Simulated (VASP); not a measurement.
Calculation: PBEsol GGA, VASP's PBE PAW potentials (set 64) (plane waves; VASP).

VASP input:

POSCAR:
```
Li2Te
1
    0.0000000000     3.2249076298     3.2249076298
    3.2249076298     0.0000000000     3.2249076298
    3.2249076298     3.2249076298     0.0000000000
Li Te
2 1
Direct
  0.2500000000   0.2500000000   0.2500000000
  0.7500000000   0.7500000000   0.7500000000
  0.0000000000   0.0000000000   0.0000000000
```

**KPOINTS**
```
Regular mesh
0
G
6 6 6
```

**INCAR**
```
ALGO = Normal
EDIFF = 1E-6
EDIFFG = -0.02
ENCUT = 520
GGA = PS
IBRION = 2
ISIF = 3
ISMEAR = 0
LASPH = .TRUE.
LCHARG = .FALSE.
LMAXMIX = 4
LREAL = .FALSE.
LWAVE = .FALSE.
NELM = 100
NSW = 60
PREC = Accurate
SIGMA = 0.05
SYSTEM = Li2Te
```

POTCAR, in this order: Li_sv Te (PBE.64 set). Program: vasp_std.

The run wrote:

OSZICAR:
```
       N       E                     dE             d eps       ncg     rms          rms(c)
DAV:   1     0.378755366109E+02    0.37876E+02   -0.52286E+03   320   0.109E+03
DAV:   2    -0.424493943716E+01   -0.42120E+02   -0.40113E+02   388   0.189E+02
DAV:   3    -0.103527534837E+02   -0.61078E+01   -0.60883E+01   596   0.507E+01
DAV:   4    -0.106284328830E+02   -0.27568E+00   -0.27552E+00   480   0.146E+01
DAV:   5    -0.106370774202E+02   -0.86445E-02   -0.86442E-02   476   0.208E+00    0.281E+00
DAV:   6    -0.105510423259E+02    0.86035E-01   -0.10869E-01   346   0.154E+00    0.183E+00
DAV:   7    -0.105357665160E+02    0.15276E-01   -0.10269E-01   434   0.153E+00    0.602E-01
DAV:   8    -0.105376832818E+02   -0.19168E-02   -0.13245E-02   388   0.853E-01    0.210E-01
DAV:   9    -0.105376384473E+02    0.44835E-04   -0.55493E-04   452   0.166E-01    0.133E-01
DAV:  10    -0.105377782490E+02   -0.13980E-03   -0.30527E-04   336   0.122E-01    0.964E-02
DAV:  11    -0.105377859572E+02   -0.77082E-05   -0.19841E-05   372   0.430E-02    0.296E-02
DAV:  12    -0.105377913509E+02   -0.53937E-05   -0.39202E-06   408   0.173E-02    0.173E-02
DAV:  13    -0.105377896894E+02    0.16615E-05   -0.10330E-06   294   0.103E-02    0.153E-03
DAV:  14    -0.105377896650E+02    0.24378E-07   -0.89712E-08   176   0.296E-03
   1 F= -.10537790E+02 E0= -.10537790E+02  d E =-.105378E+02
```

OUTCAR:
```
------------------------ aborting loop because EDIFF is reached ----------------------------------------
  FORCE on cell =-STRESS in cart. coord.  units (eV):
  Direction    XX          YY          ZZ          XY          YZ          ZX
  --------------------------------------------------------------------------------------
  Total       -0.0121059     -0.0121059     -0.0121059      0.0000000      0.0000000      0.0000000
  in kB       -0.2891507     -0.2891507     -0.2891507      0.0000000      0.0000000      0.0000000
  external PRESSURE =      -0.2891507 kB  Pullay stress =       0.0000000 kB
  volume of cell :       67.08
      direct lattice vectors                 reciprocal lattice vectors
     0.000000000  3.224907630  3.224907630    -0.155043200  0.155043200  0.155043200
     3.224907630  0.000000000  3.224907630     0.155043200 -0.155043200  0.155043200
     3.224907630  3.224907630  0.000000000     0.155043200  0.155043200 -0.155043200
 POSITION                                       TOTAL-FORCE (eV/Angst)
 -----------------------------------------------------------------------------------
      1.61245      1.61245      1.61245        -0.000000     -0.000000     -0.000000
      4.83736      4.83736      4.83736         0.000000     -0.000000      0.000000
      0.00000      0.00000      0.00000         0.000000      0.000000     -0.000000
 -----------------------------------------------------------------------------------
    total drift:                                0.000000      0.000000      0.000000
  FREE ENERGIE OF THE ION-ELECTRON SYSTEM (eV)
  ---------------------------------------------------
  free  energy   TOTEN  =       -10.5377896650 eV

  energy  without entropy=      -10.5377896650  energy(sigma->0) =      -10.53778967

 reached required accuracy - stopping structural energy minimisation
```
(Selected blocks of OUTCAR.)

The compound is Li2Te in the antifluorite structure. It was relaxed first. The start is the result of an earlier pass.
